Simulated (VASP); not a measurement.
A convergence study with VASP on Rh (fcc): one setting is varied, all else stays as given below, so the limit is that of these other settings. The cell's lengths are 1 % over those of the tabulated start, so it is off equilibrium.

```
Rh
1.0
    0.00000     1.91900     1.91900
    1.91900     0.00000     1.91900
    1.91900     1.91900     0.00000
Rh
1
Direct
  0.00000   0.00000   0.00000
```

Calculation: PBE GGA, VASP's PBE PAW potentials (set 64) (plane waves; VASP 6.6.1). The tightest run used: 1000 eV cut-off, 18×18×18 Γ-centred mesh, first-order Methfessel-Paxton smearing of 0.10 eV, potentials Rh_pv.

**Question.** The settings run are ENCUT = 150; ENCUT = 200; ENCUT = 250; ENCUT = 300; ENCUT = 350; ENCUT = 400; ENCUT = 450; ENCUT = 500; ENCUT = 550; ENCUT = 600; ENCUT = 650; ENCUT = 700; ENCUT = 750; ENCUT = 800; ENCUT = 850; ENCUT = 1000. From which on does the stress (every component) stay within 0.2 GPa of the tightest run?

**Answer.** From ENCUT = 450 on: it is off by 0.20 there and by no more than 0.2 in any finer run, while ENCUT = 400 is off by 1.28.
| setting | E (eV/atom) | pressure (GPa) | plane waves | difference judged (GPa) |
|---|---|---|---|---|
| ENCUT = 150 | -1.4294 | -866.70 | 64 | 865.08 |
| ENCUT = 200 | -6.7707 | -133.16 | 100 | 131.54 |
| ENCUT = 250 | -7.2452 | -10.40 | 138 | 8.79 |
| ENCUT = 300 | -7.2633 | -2.05 | 175 | 0.43 |
| ENCUT = 350 | -7.2546 | -3.77 | 222 | 2.15 |
| ENCUT = 400 | -7.2561 | -2.90 | 271 | 1.28 |
| ENCUT = 450 | -7.2573 | -1.82 | 331 | 0.20 |
| ENCUT = 500 | -7.2576 | -1.60 | 370 | 0.01 |
| ENCUT = 550 | -7.2575 | -1.75 | 432 | 0.13 |
| ENCUT = 600 | -7.2578 | -1.79 | 495 | 0.17 |
| ENCUT = 650 | -7.2580 | -1.70 | 544 | 0.08 |
| ENCUT = 700 | -7.2581 | -1.62 | 609 | 0.00 |
| ENCUT = 750 | -7.2581 | -1.59 | 680 | 0.03 |
| ENCUT = 800 | -7.2581 | -1.60 | 745 | 0.02 |
| ENCUT = 850 | -7.2582 | -1.61 | 821 | 0.00 |
| ENCUT = 1000 | -7.2578 | -1.62 | 1032 | 0.00 |

Left out are rungs that failed or repeat a setting and relaxations that didn't move; long series are thinned to 24 rows.

The compound is Rh in the fcc structure. The cell was not relaxed at this level.
